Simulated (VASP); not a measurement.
VASP inputs for SrZrO₃ (strained cubic perovskite)

INCAR

```
LASPH = .TRUE.
NBANDS = 28
PREC = Accurate
SIGMA = 0.02
LWAVE = .FALSE.
EDIFF = 1E-7
IBRION = -1
ISMEAR = -1
LREAL = .FALSE.
NELM = 120
GGA = PE
ENCUT = 520
LELF = .TRUE.
ISIF = 2
LCHARG = .TRUE.
NSW = 0
```

KPOINTS

```
KPOINTS created by Atomic Simulation Environment
0
Gamma
6 6 6
0 0 0
```

KPOINTS_OPT

```
special points
4
Reciprocal
0.0000000000 0.0000000000 0.0000000000 1
0.0000000000 0.5000000000 0.0000000000 1
0.5000000000 0.5000000000 0.0000000000 1
0.5000000000 0.5000000000 0.5000000000 1
```

POSCAR

```
Sr Zr O
 1.0000000000000000
     4.2306209468000002    0.0000000000000000    0.0000000000000000
     0.0000000000000000    4.2306209468000002    0.0000000000000000
     0.0000000000000000    0.0000000000000000    4.1114946010000004
 Sr  Zr  O
   1   1   3
Cartesian
  0.0000000000000000  0.0000000000000000  0.0000000000000000
  2.1153104734000001  2.1153104734000001  2.0557473005000002
  2.1153104734000001  2.1153104734000001  0.0000000000000000
  2.1153104734000001  0.0000000000000000  2.0557473005000002
  0.0000000000000000  2.1153104734000001  2.0557473005000002
```

VASP ran with the recommended PBE PAW datasets (40 valence electrons in the cell).

**Question.** Estimate the main results of this run.

**Answer.** gap between bands v and c 3.19 eV; least direct gap 3.49 eV; pressure -1.5 GPa.

Band v is the last that the valence electrons fill when counted band by band, and c is the next. Levels in eV from the top of v:

```json
{"point": "Γ", "v−1": "-0.36", "v": "-0.29", "c": "3.19", "c+1": "3.31"}
{"point": "X", "v−1": "-0.51", "v": "-0.44", "c": "3.69", "c+1": "5.55"}
{"point": "M", "v−1": "-0.74", "v": "-0.12", "c": "5.58", "c+1": "5.58"}
{"point": "R", "v−1": "0.00", "v": "0.00", "c": "5.91", "c+1": "6.02"}
```

The PBE single point behind this (5 atoms in its input) took 60 s (wall time) on one MPI rank of Intel Xeon Platinum 8488C. Command: `mpirun -np 1 vasp_std`. The host was shared with other jobs, which can slow a run.
